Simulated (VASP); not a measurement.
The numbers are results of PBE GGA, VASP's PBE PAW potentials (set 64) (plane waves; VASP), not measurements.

A VASP calculation is set up with these files.

INCAR:
```
# general
SYSTEM =Pd
PREC   =Accurate
ENCUT  =400
LREAL  =.FALSE.   # projection in real space or not
LASPH  =.TRUE.

# electronic loop
EDIFF  =1E-6   # SCF stop (eV)
NELM   =100
ALGO   =Normal   # blocked Davidson
LMAXMIX=4

# smearing
ISMEAR =1   # Methfessel-Paxton
SIGMA  =0.1

# functional
GGA    =PE   # PBE

# ions
ISIF   =2   # forces and stress, cell fixed

# output
LWAVE  =.FALSE.
LCHARG =.FALSE.
```

### KPOINTS
```
Automatic mesh
0
Gamma
14 14 14
0 0 0
```

POSCAR:
```
Pd
1.0
  0.0000000000   1.9509360000   1.9695580000
  1.9617100000   0.0000000000   1.9695580000
  1.9617100000   1.9509360000   0.0000000000
Pd
1
Cart
  0.0000000000   0.0000000000   0.0000000000
```

POTCAR, in this order: Pd (PBE.64 set). Program: vasp_std.

Output

OUTCAR:
```
 ion  position               nearest neighbor table
   1  0.000  0.000  0.000-
  LATTYP: Found a face centered orthorhombic cell.
 ALAT       =     3.9018720000
 B/A-ratio  =     1.0055224774
 C/A-ratio  =     1.0095451619
 Subroutine PRICEL returns:
 Original cell was already a primitive cell.
 Subroutine GETGRP returns: Found  8 space group operations
The static configuration has the point symmetry D_2h.
The dynamic configuration has the point symmetry D_2h.
 Subroutine INISYM returns: Found  8 space group operations
 Subroutine IBZKPT returns following result:
 Found    428 irreducible k-points:

 Following reciprocal coordinates:
            Coordinates               Weight
  0.000000  0.000000  0.000000      1.000000
  0.071429 -0.000000 -0.000000      8.000000
  0.142857 -0.000000 -0.000000      8.000000
  0.214286 -0.000000 -0.000000      8.000000
  0.285714 -0.000000  0.000000      8.000000
  0.357143 -0.000000 -0.000000      8.000000
  0.428571 -0.000000 -0.000000      8.000000
  0.500000 -0.000000 -0.000000      4.000000
  0.071429  0.071429  0.000000      2.000000
  0.142857  0.071429  0.000000      8.000000
  0.214286  0.071429 -0.000000      8.000000
  0.285714  0.071429 -0.000000      8.000000
  0.357143  0.071429  0.000000      8.000000
  0.428571  0.071429  0.000000      8.000000
  0.500000  0.071429 -0.000000      8.000000
 -0.428571  0.071429  0.000000      8.000000
 -0.357143  0.071429  0.000000      8.000000
 -0.285714  0.071429  0.000000      8.000000
 -0.214286  0.071429  0.000000      8.000000
 -0.142857  0.071429  0.000000      8.000000
 -0.071429  0.071429  0.000000      4.000000
  0.142857  0.142857  0.000000      2.000000
  0.214286  0.142857 -0.000000      8.000000
  0.285714  0.142857  0.000000      8.000000
  0.357143  0.142857 -0.000000      8.000000
  0.428571  0.142857  0.000000      8.000000
  0.500000  0.142857 -0.000000      8.000000
 -0.428571  0.142857  0.000000      8.000000
 -0.357143  0.142857  0.000000      8.000000
 -0.285714  0.142857  0.000000      8.000000
 -0.214286  0.142857  0.000000      8.000000
 -0.142857  0.142857  0.000000      4.000000
  0.214286  0.214286  0.000000      2.000000
  0.285714  0.214286 -0.000000      8.000000
  0.357143  0.214286 -0.000000      8.000000
  0.428571  0.214286 -0.000000      8.000000
  0.500000  0.214286 -0.000000      8.000000
 -0.428571  0.214286  0.000000      8.000000
 -0.357143  0.214286  0.000000      8.000000
 -0.285714  0.214286  0.000000      8.000000
   k-points           NKPTS =    428   k-points in BZ     NKDIM =    428   number of bands    NBANDS=      9
   number of dos      NEDOS =    301   number of ions     NIONS =      1
   total plane-waves  NPLWV =   5832
   dimension x,y,z NGX =    18 NGY =   18 NGZ =   18
   dimension x,y,z NGXF=    36 NGYF=   36 NGZF=   36
   ions per type =               1
   PREC   = accura    normal or accurate (medium, high low for compatibility)
   ISTART =      0    job   : 0-new  1-cont  2-samecut
   ICHARG =      2    charge: 1-file 2-atom 10-const
   ISPIN  =      1    spin polarized calculation?
   LNONCOLLINEAR =      F non collinear calculations
   LSORBIT =      F    spin-orbit coupling
   INIWAV =      1    electr: 0-lowe 1-rand  2-diag
   ENCUT  =  400.0 eV  29.40 Ry    5.42 a.u.   4.52  4.53  4.51*2*pi/ulx,y,z
   NELM   =    100;   NELMIN=  2; NELMDL= -5     # of ELM steps
   EDIFF  = 0.1E-05   stopping-criterion for ELM
   LREAL  =      F    real-space projection
   NLSPLINE    = F    spline interpolate recip. space projectors
...
```

### OSZICAR
```
       N       E                     dE             d eps       ncg     rms          rms(c)
DAV:   1     0.308861583514E+02    0.30886E+02   -0.45029E+03  7912   0.823E+02
DAV:   2    -0.518745905282E+01   -0.36074E+02   -0.34928E+02  8109   0.171E+02
DAV:   3    -0.548562166346E+01   -0.29816E+00   -0.29702E+00  8794   0.179E+01
DAV:   4    -0.548715608031E+01   -0.15344E-02   -0.15343E-02  8767   0.121E+00
DAV:   5    -0.548717562641E+01   -0.19546E-04   -0.19547E-04  8733   0.117E-01    0.729E+00
DAV:   6    -0.521688341805E+01    0.27029E+00   -0.12634E+00  7886   0.106E+01    0.359E+00
DAV:   7    -0.520771430953E+01    0.91691E-02   -0.39324E-03  8353   0.607E-01    0.195E+00
DAV:   8    -0.520404585399E+01    0.36685E-02   -0.10162E-03  8108   0.260E-01    0.379E-02
DAV:   9    -0.520405088199E+01   -0.50280E-05   -0.91777E-06  9859   0.316E-02    0.131E-02
DAV:  10    -0.520405412515E+01   -0.32432E-05   -0.14568E-06  8389   0.130E-02    0.302E-03
DAV:  11    -0.520405389860E+01    0.22654E-06   -0.25020E-08  4158   0.169E-03
   1 F= -.52040539E+01 E0= -.52034719E+01  d E =-.174587E-02
```

OUTCAR:
```
------------------------ aborting loop because EDIFF is reached ----------------------------------------
  FORCE on cell =-STRESS in cart. coord.  units (eV):
  Direction    XX          YY          ZZ          XY          YZ          ZX
  --------------------------------------------------------------------------------------
  Total        0.2142596      0.2336047      0.1989765     -0.0000000      0.0000000      0.0000000
  in kB       22.7705854     24.8265080     21.1463636     -0.0000000      0.0000000      0.0000000
  external PRESSURE =      22.9144857 kB  Pullay stress =       0.0000000 kB
  volume of cell :       15.08
      direct lattice vectors                 reciprocal lattice vectors
     0.000000000  1.950936000  1.969558000    -0.254879671  0.256287239  0.253864065
     1.961710000  0.000000000  1.969558000     0.254879671 -0.256287239  0.253864065
     1.961710000  1.950936000  0.000000000     0.254879671  0.256287239 -0.253864065
 POSITION                                       TOTAL-FORCE (eV/Angst)
 -----------------------------------------------------------------------------------
      0.00000      0.00000      0.00000         0.000000      0.000000      0.000000
 -----------------------------------------------------------------------------------
    total drift:                               -0.000000     -0.000000     -0.000000
  FREE ENERGIE OF THE ION-ELECTRON SYSTEM (eV)
  ---------------------------------------------------
  free  energy   TOTEN  =        -5.2040538986 eV

  energy  without entropy=       -5.2023080310  energy(sigma->0) =       -5.20347194
```
(Selected blocks of OUTCAR.)

The compound is Pd in the fcc structure. The cell was not relaxed at this level, and the lattice is slightly strained from cubic to orthorhombic.
